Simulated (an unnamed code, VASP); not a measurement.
# Cross-check of TePtS between VASP and the unnamed code, part 2 of 2

One calculation is typed for both programs; each brings its own data sets and cutoff. How far apart do they land? The cell is taken from a series of runs on this material, whose earlier steps may have relaxed, scaled, displaced or heated it; both programs get it as it stands.

VASP 6.6.1 and the unnamed code.

So far: Starting point; VASP: zone-centre phonons, PBE.

**3. The unnamed code: zone-centre phonons, PBE**

Level of this step: the unnamed code beside VASP: Kohn-Sham DFT, plane waves, PBE (unnamed code).

The unnamed code runs on its PAW soft_1 files.

The same cell, functional and mesh now go to the unnamed code, which takes its cutoff from its data sets.

The input, input.yaml:

```yaml
crystal:
  lattice:
    - [3.8106982977, 0.0, 0.0]
    - [-1.9053491489, 3.3661647626, 0.0]
    - [0.0, 0.0, 30.0]
  atoms:
    - { symbol: Pt, position: [-0.0005836105, -0.001167221, 0.3348588351] }
    - { symbol: S, position: [0.3318823161, 0.6637646322, 0.3739041192] }
    - { symbol: Te, position: [0.6687012944, 0.3374025888, 0.2879037124] }
  periodic: [true, true, false]
kpoints:
  mp_grid: { grid: [9, 9, 1] }
hamiltonian:
  xc: pbe
  pseudopotentials: { kind: paw, paw: { folder: soft_1 } }
scf:
  occupations: { method: fixed }
output:
  eigenvalues: true
phonons:
  method: dfpt
```

Launch:

```
$ dft run input.yaml --threads 4 --pin off --max-ram 16384MiB --backend cpu --events-out ev --progress --plain --runs-dir out
```

Numbers of over 12 decimals in the logs are rounded to 6 here.

Output:

```text
zone centre: on kpoints.mp_grid the ground state, and the responses unless they are solved on pairs of k-points, stand on 25 of the mesh's 81 k-points, reduced under 2 symmetry operations, with k and −k counted as one. Each operation leaves every solved displacement unchanged or reverses it
Engine: dft, aarch64-unknown-linux-gnu
Pseudopotentials: kind: paw
Pseudopotential: Pt, paw, valence charge 18, recommended cutoff 420 eV (normal), soft_1/Pt.paw
Pseudopotential: S, paw, valence charge 6, recommended cutoff 420 eV (normal), soft_1/S.paw
Pseudopotential: Te, paw, valence charge 16, recommended cutoff 420 eV (normal), soft_1/Te.paw
Functional definition: PBE
  parameter kappa = 0.804
  parameter beta = 0.066725
  exchange = pbe_x(kappa = kappa, mu = beta*pi^2/3)
  correlation = pbe_c(beta = beta)
Crystal: 3 atoms, lattice volume = 384.823 Å³
Basis set: ecut = 420 eV, 7541 PW (Γ), exchange–correlation on 54×54×432 points (8 copies of the dense FFT grid, shifted against one another)
Bands: 24, of which v1, the nominal top of the filled ones, is band 20 counted from 1 (19 counted from 0)
Symmetry: 2 space group operations
k-points: 25 of 81 (time reversal used)
Non-local potential: Pt, projectors of the file, l = 0: 3, l = 1: 2, l = 2: 2, l = 3: 1
Non-local potential: S, projectors of the file, l = 0: 2, l = 1: 2, l = 2: 1
Non-local potential: Te, projectors of the file, l = 0: 2, l = 1: 2, l = 2: 2, l = 3: 1
PAW form: soft (Blöchl's): semilocal exchange-correlation on the pseudo side does not see the compensation charge
PAW one-centre angular grid: Pt, 590 points (default); XC on 64 Gauss nodes
PAW one-centre angular grid: S, 110 points (default); XC on 64 Gauss nodes
PAW one-centre angular grid: Te, 590 points (default); XC on 64 Gauss nodes
Initial density: superposition of atomic densities (neutral atoms: chi_scale 0, normalization atom)
Initial wavefunctions: pseudopotential atomic-orbital guess
Functional: x = pbe(κ = 0.804, μ = 0.219515), c = pbe(β = 0.066725)
SCF iter   1: F=—  HF=-20408.646795 eV  |F-HF|=—  |Δ(HF+E_count)|=         —  Δρ=3.17e-2  dr2=5.89e0  ethr=3.10e-3  ⟨swp⟩=7.7  Hψ=3215  notcnv=0  defer=50
preconditioner: auto → Resta (q_TF=auto, 1.871 Å⁻¹)  ε∞=2.1  [insulator: Δε(μ)=1.497 eV  Ē_g=8.290 eV  n_scr=18 (ndim 8)  ℏωp=8.9 eV  f_vac=0.781  ε∞_Penn≈2.1  vacuum switching on, ρ_ref=5.0e-3 e/Å³]
SCF iter   2: F=—  HF=-20408.699931 eV  |F-HF|=—  |Δ(HF+E_count)|=   5.31e-2  Δρ=2.53e-2  dr2=1.08e1  ethr=3.10e-3  ⟨swp⟩=5.3  Hψ=1874  notcnv=0  defer=49
SCF iter   3: F=—  HF=-20407.763251 eV  |F-HF|=—  |Δ(HF+E_count)|=   9.37e-1  Δρ=9.58e-3  dr2=1.34e0  ethr=3.10e-3  ⟨swp⟩=4.8  Hψ=1517  notcnv=0  defer=50
SCF iter   4: F=—  HF=-20407.649574 eV  |F-HF|=—  |Δ(HF+E_count)|=   1.14e-1  Δρ=7.31e-3  dr2=1.31e-1  ethr=3.10e-3  ⟨swp⟩=2.9  Hψ=910  notcnv=0  defer=48
SCF iter   5: F=—  HF=-20407.657921 eV  |F-HF|=—  |Δ(HF+E_count)|=   8.35e-3  Δρ=2.19e-3  dr2=2.27e-1  ethr=3.27e-4  ⟨swp⟩=4.4  Hψ=1234  notcnv=0  defer=50
SCF iter   6: F=—  HF=-20407.642993 eV  |F-HF|=—  |Δ(HF+E_count)|=   1.49e-2  Δρ=1.08e-3  dr2=5.10e-2  ethr=3.27e-4  ⟨swp⟩=2.4  Hψ=731  notcnv=0  defer=50
SCF iter   7: F=—  HF=-20407.639955 eV  |F-HF|=—  |Δ(HF+E_count)|=   3.04e-3  Δρ=3.06e-4  dr2=2.80e-3  ethr=1.28e-4  ⟨swp⟩=2.5  Hψ=804  notcnv=0  defer=50
SCF iter   8: F=—  HF=-20407.640254 eV  |F-HF|=—  |Δ(HF+E_count)|=   2.99e-4  Δρ=1.16e-4  dr2=2.76e-4  ethr=7.01e-6  ⟨swp⟩=3.6  Hψ=1245  notcnv=0  defer=50
SCF iter   9: F=—  HF=-20407.640258 eV  |F-HF|=—  |Δ(HF+E_count)|=   4.09e-6  Δρ=8.41e-5  dr2=2.68e-4  ethr=6.90e-7  ⟨swp⟩=2.8  Hψ=1031  notcnv=0  defer=50
SCF iter  10: F=—  HF=-20407.640235 eV  |F-HF|=—  |Δ(HF+E_count)|=   2.35e-5  Δρ=1.58e-5  dr2=8.87e-6  ethr=6.71e-7  ⟨swp⟩=1.5  Hψ=661  notcnv=0  defer=50
SCF iter  11: F=—  HF=-20407.640229 eV  |F-HF|=—  |Δ(HF+E_count)|=   5.59e-6  Δρ=5.63e-6  dr2=3.34e-7  ethr=2.22e-8  ⟨swp⟩=3.4  Hψ=1124  notcnv=0  defer=48
SCF iter  12: F=—  HF=-20407.640331 eV  |F-HF|=—  |Δ(HF+E_count)|=   1.02e-4  Δρ=2.40e-6  dr2=4.56e-8  ethr=8.35e-10  ⟨swp⟩=3.7  Hψ=1340  notcnv=0  defer=47
SCF iter  13: F=—  HF=-20407.640331 eV  |F-HF|=—  |Δ(HF+E_count)|=   5.40e-9  Δρ=7.40e-7  dr2=4.23e-9  ethr=1.14e-10  ⟨swp⟩=3.0  Hψ=1107  notcnv=0  defer=47
SCF iter  14: F=—  HF=-20407.640331 eV  |F-HF|=—  |Δ(HF+E_count)|=  4.77e-10  Δρ=3.02e-7  dr2=8.28e-10  ethr=1.06e-11  ⟨swp⟩=2.8  Hψ=1101  notcnv=0  defer=47
SCF iter  15: F=-20407.640331 eV  HF=-20407.640331 eV  |F-HF|=2.18e-11  |Δ(HF+E_count)|=  6.55e-11  Δρ=9.01e-8  dr2=5.24e-11  ethr=1.00e-12  ⟨swp⟩=22.3  Hψ=6958  notcnv=0
SCF 1 converged in 15 iterations: F = -20407.640331 eV  dr2 = 5.24e-11
  greatest PAW one-centre occupation: 1.000 electrons in one spin orbital (limit 2), on the Pt atom at site 0 (counted from 0), in its partial waves of l = 0
DFPT response loops at Γ: preconditioner auto → none (the input reference at scf.mixing.eps_inf says where Resta's filter doesn't serve); β = 0.50; Broyden in place of MSR1
SCF converged after 15 iterations
Free energy (F): -20407.640331 eV
Harris-Foulkes:  -20407.640331 eV  (|F-HF|=2.18e-11)
Internal energy: -20407.640331 eV  (E = F + TS)
E sigma→0 (E₀):  -20407.640331 eV
Fermi energy:    -5.492775 eV
--- Per-component energies (eV) ---
  E_band       = -1204.967559
  E_kinetic    = 871.378589
  E_local      = -74840.532220  (includes V_loc(G=0)·N_el)
  E_nonlocal   = 303.260300
  E_hartree    = 36819.068774
  E_xc         = -442.298145
  E_vxc        = -454.108002  (∫ρ·V_xc dr)
  E_paw        = -14763.408927  (= ΣΔE_a)
  E_vpaw       = -723.104499  (= ΣTr[D̂ρ^β])
  E_aug_tail   = 0.001192  (compensation charges beyond the density's cutoff)
  E_ewald      = 31644.890106
  E_smearing   = -0.000000  (= −TS)
  E_closure    = 0.000000  (closes the sum)
  Σ components = -20407.640331   (vs F -20407.640331, Δ=0.00e0)
--- Band table (eV; the first three rows and the last of 25) ---
  k-point 0: bands = [... 16 lower, -7.1139, -5.9708, -5.7518, -5.6334, -2.7985, -2.7684, -1.6510, -0.6149]
  k-point 1: bands = [... 16 lower, -7.3552, -6.1441, -5.6824, -5.6399, -3.5682, -2.9525, -1.3534, -0.3265]
  k-point 2: bands = [... 16 lower, -7.8323, -6.3778, -5.9806, -5.6255, -4.4470, -3.1681, -0.7424, -0.3699]
  k-point 24: bands = [... 16 lower, -7.9833, -7.2818, -7.0893, -5.8841, -4.3731, -3.6052, -0.3878, 0.5141]
--- Phonons (Γ-DFPT): 9 representative perturbations + reference, on 25 of 81 k-points (Σ response iterations 41) ---
  k mesh reduced under 2 symmetry operations, with k and −k counted as one. Each operation leaves every solved displacement unchanged or reverses it
  ASR residual: 3.327e-4 → 0.000e0 eV/Å²; symmetrization residual: 1.751e-5 eV/Å²
  ASR residual per site (eV/Å²): 3.33e-4 1.06e-4 7.09e-5
  Γ frequencies (cm⁻¹): 0.00 0.00 0.00 165.90 166.85 177.49 228.69 238.10 280.87
  non-analytic LO–TO correction: not included (Born effective charges unavailable; polar crystals: no LO–TO splitting at Γ)
```

Run time: 79 s. Hardware: 4 threads of Arm Neoverse V1, shared host; peak memory 1.3 GiB.

The column dr2 measures how far the density is from self-consistency, as an energy; F and HF (Harris–Foulkes) agree once it is small.

**4. Comparison**

Known differences besides the potentials themselves: fixed occupations in the unnamed code, narrow Gaussian smearing in VASP; the unnamed code cuts the interaction across the vacuum, VASP repeats the sheet with a dipole correction; the data sets differ in valence electrons: 40 a cell in the unnamed code, 22 in VASP; the data sets hold 40 valence electrons in the unnamed code (PAW soft_1 files) and 22 in VASP; the cutoff is 420 eV in the unnamed code and 500 eV in VASP. Total energies have different zeros and are not compared.

Compared:

| quantity | unnamed code | VASP | difference |
| --- | --- | --- | --- |
| optical mode 1 (cm⁻¹) | 165.9 | 165.5 | +0.27 % |
| optical mode 2 (cm⁻¹) | 166.8 | 166.4 | +0.24 % |
| optical mode 3 (cm⁻¹) | 177.5 | 177.7 | -0.10 % |
| optical mode 4 (cm⁻¹) | 228.7 | 227.7 | +0.42 % |
| optical mode 5 (cm⁻¹) | 238.1 | 237.3 | +0.32 % |
| optical mode 6 (cm⁻¹) | 280.9 | 280.7 | +0.07 % |

Modes are paired by rising frequency and degeneracy, not by their patterns, so a pair may still set unlike modes beside each other.

**5. The unnamed code: zone-centre phonons, PBE**

Second derivatives magnify differences that forces hide, and they need a tight electronic threshold. The cell compared in this pair holds 388.60 Å³, against 384.82 Å³ for the pair before.

The cell is taken from a series of runs on this material, whose earlier steps may have relaxed, scaled, displaced or heated it; both programs get it as it stands.

input.yaml, the sections that differ from step 3:

```yaml
crystal:
  lattice:
    - [3.9250192467, 0.0, 0.0]
    - [-1.9625096234, 3.300161532, 0.0]
    - [0.0, 0.0, 30.0]
  atoms:
    - { symbol: Pt, position: [0.0009062007, 0.0018124014, 0.3348003279] }
    - { symbol: S, position: [0.3354886278, 0.6709772556, 0.3735863026] }
    - { symbol: Te, position: [0.6636051714, 0.3272103428, 0.2882800362] }
  periodic: [true, true, false]
# kpoints, hamiltonian, scf, output, phonons: as in step 3
```

Output:

```text
[...]
Crystal: 3 atoms, lattice volume = 388.596 Å³
Basis set: ecut = 420 eV, 7665 PW (Γ), exchange–correlation on 54×54×432 points (8 copies of the dense FFT grid, shifted against one another)
Bands: 24, of which v1, the nominal top of the filled ones, is band 20 counted from 1 (19 counted from 0)
Symmetry: 2 space group operations
k-points: 25 of 81 (time reversal used)
[...]
k-point 2: bands = [... 16 lower, -7.7489, -6.3325, -6.1568, -5.5237, -4.4425, -3.2786, -0.7105, -0.5319]
  k-point 24: bands = [... 16 lower, -8.1239, -7.2000, -7.0425, -5.9467, -4.3268, -3.7539, -0.2435, 0.4973]
[...]
ASR residual: 2.019e-4 → 0.000e0 eV/Å²; symmetrization residual: 2.386e-5 eV/Å²
  ASR residual per site (eV/Å²): 2.02e-4 1.22e-4 9.39e-5
  Γ frequencies (cm⁻¹): 0.00 0.00 0.00 164.89 166.45 177.15 221.86 236.99 278.63
[...]
[key lines of the parts left out:]
SCF converged after 15 iterations
Free energy (F): -20407.628040 eV
Fermi energy:    -5.494360 eV
```

Wall time 90 s (4 threads of Arm Neoverse V1, shared host); peak memory 1.3 GiB.

**6. VASP: zone-centre phonons, PBE**

The same cell, functional and mesh now go to VASP, with its own data sets and cutoff.

The input, INCAR:

```
SYSTEM = TePtS
PREC = Accurate
ENCUT = 500
EDIFF = 1E-08
NELM = 120
ISMEAR = 0
SIGMA = 0.01
LREAL = .FALSE.
ALGO = Normal
GGA = PE
NBANDS = 17
LASPH = .TRUE.
LORBIT = 11
LWAVE = .FALSE.
LCHARG = .FALSE.
ISIF = 2
IBRION = 8
GGA_COMPAT = .FALSE.
EFERMI = MIDGAP
NELMDL = -8
KPAR = 2
```

The input, POSCAR:

```
TePtS
1.0
    3.9250192467      0.0000000000      0.0000000000
   -1.9625096234      3.3001615320      0.0000000000
    0.0000000000      0.0000000000     30.0000000000
Pt S Te
1 1 1
Direct
    0.0009062007      0.0018124014      0.3348003279
    0.3354886278      0.6709772556      0.3735863026
    0.6636051714      0.3272103428      0.2882800362
```

The input, KPOINTS:

```
Automatic mesh
0
Gamma
9 9 1
0 0 0
```

Potentials, in the order of the species: Pt, S and Te (PBE family, release 64).

Launch:

```
$ mpirun -np 2 vasp_std
```

Output:

```text
[... set-up lines as in an earlier step ...]
 entering main loop
       N       E                     dE             d eps       ncg     rms          rms(c)
DAV:   1     0.166399591133E+03    0.16640E+03   -0.63307E+03   850   0.859E+02
DAV:   2     0.597059251416E+01   -0.16043E+03   -0.15214E+03  1438   0.146E+02
DAV:   3    -0.148033190549E+02   -0.20774E+02   -0.20550E+02  1072   0.681E+01
DAV:   4    -0.152166562295E+02   -0.41334E+00   -0.41234E+00  1116   0.117E+01
[...]
DAV:  28    -0.141787776458E+02   -0.35756E-07   -0.75614E-11  1024   0.951E-05    0.151E-04
DAV:  29    -0.141787777964E+02   -0.15061E-06   -0.72055E-10   772   0.992E-05    0.655E-05
DAV:  30    -0.141787778016E+02   -0.52357E-08    0.22053E-10   994   0.337E-05
   1 F= -.14178778E+02 E0= -.14178778E+02  d E =0.000000E+00
 Linear response reoptimize wavefunctions to high precision
DAV:   1    -0.141787778215E+02   -0.19871E-07    0.16382E-10   699   0.307E-05
DAV:   2    -0.141787778215E+02   -0.13642E-10    0.28692E-10  1022   0.887E-06
 Linear response DOF=           9
 Linear response progress:
[...]
RMM:   9    -0.403580837415E-01    0.11040E-06    0.73738E-09  1541   0.255E-04    0.131E-04
RMM:  10    -0.403580335083E-01    0.50233E-07    0.80418E-09  1565   0.887E-05    0.678E-05
RMM:  11    -0.403580260817E-01    0.74267E-08   -0.12257E-08  1535   0.763E-05    0.102E-05
 first order change of Fermi-energy  -0.10953E+00
 force on displaced ion       3 direction 2 :   0.000  -8.327  -0.139
 Linear response progress:
  Degree of freedom:   9/  9
       N       E                     dE             d eps       ncg     rms          rms(c)
RMM:   1    -0.774226022951E-01   -0.77423E-01    0.25936E-02  1992   0.103E+00
RMM:   2    -0.765780439965E-01    0.84456E-03   -0.13881E-03  1395   0.210E-01    0.140E-01
RMM:   3    -0.763726821344E-01    0.20536E-03   -0.13765E-04  1439   0.618E-02    0.959E-02
RMM:   4    -0.762378113974E-01    0.13487E-03   -0.12174E-04  1544   0.548E-02    0.249E-02
[...]
RMM:  16    -0.762742930799E-01   -0.37136E-08   -0.26425E-07  1679   0.954E-05    0.259E-05
RMM:  17    -0.762743529777E-01   -0.59898E-07    0.37067E-08  1706   0.890E-05    0.376E-06
RMM:  18    -0.762743612165E-01   -0.82388E-08   -0.95634E-08  1636   0.534E-05    0.327E-06
 first order change of Fermi-energy   0.58930E+00
 force on displaced ion       3 direction 3 :   0.000  -0.141  -9.440
 Linear response finished
```

From OUTCAR (step 6):

```text
  Total       -1.6334289     -0.5133333     -0.0934100      0.0000000     -0.0034658      0.0000000
  in kB       -6.7346120     -2.1164682     -0.3851287      0.0000000     -0.0142896      0.0000000
  external PRESSURE =      -3.0787363 kB  Pullay stress =       0.0000000 kB

 POSITION                                       TOTAL-FORCE (eV/Angst)
 -----------------------------------------------------------------------------------
     -0.00000      0.00598     10.04401        -0.000000      0.000028      0.001657
     -0.00000      2.21433     11.20759         0.000000     -0.001323     -0.027635
      1.96251      1.07985      8.64840        -0.000000      0.001296      0.025978
 -----------------------------------------------------------------------------------
    total drift:                               -0.000002     -0.000153     -0.000114

[... 1 part as in an earlier step ...]

[... 1 further part left out ...]
```

**7. Side by side**

Both answers:

| quantity | unnamed code | VASP | difference |
| --- | --- | --- | --- |
| optical mode 1 (cm⁻¹) | 164.9 | 164.4 | +0.32 % |
| optical mode 2 (cm⁻¹) | 166.4 | 166.0 | +0.27 % |
| optical mode 3 (cm⁻¹) | 177.2 | 177.3 | -0.10 % |
| optical mode 4 (cm⁻¹) | 221.9 | 220.6 | +0.56 % |
| optical mode 5 (cm⁻¹) | 237.0 | 236.0 | +0.43 % |
| optical mode 6 (cm⁻¹) | 278.6 | 278.4 | +0.09 % |

Modes are paired by rising frequency and degeneracy, not by their patterns, so a pair may still set unlike modes beside each other.

**8. Results**

```
r.m.s. difference of the optical zone-centre modes, each program's sorted by frequency (zone-centre phonons, PBE) : 0.56 cm⁻¹
r.m.s. difference of the optical zone-centre modes, each program's sorted by frequency (zone-centre phonons, PBE) : 0.72 cm⁻¹
difference in optical mode 4 (zone-centre phonons, PBE)                                                           : +0.6 %
```

In words: The r.m.s. difference of the optical zone-centre modes, each program's sorted by frequency is 0.56 cm⁻¹ (zone-centre phonons, PBE). Among the rows given in per cent, the largest difference of the zone-centre phonons, PBE pair is in optical mode 4, +0.6 %. How closely two codes agree says nothing of how well the functional describes the real material.

[Lines on the potential files, build, host, timing and source positions are cut from VASP's logs without a mark.]

[Logs are printed without paths, hosts, clocks, repeated set-up lines and the standing remarks that a program may print on its own settings, such as how far it seeks lower states.]

[Hosts, paths, dates, database ids (printed as entryN), source tags and the programs' standing remarks are cut or masked in the printed files.]
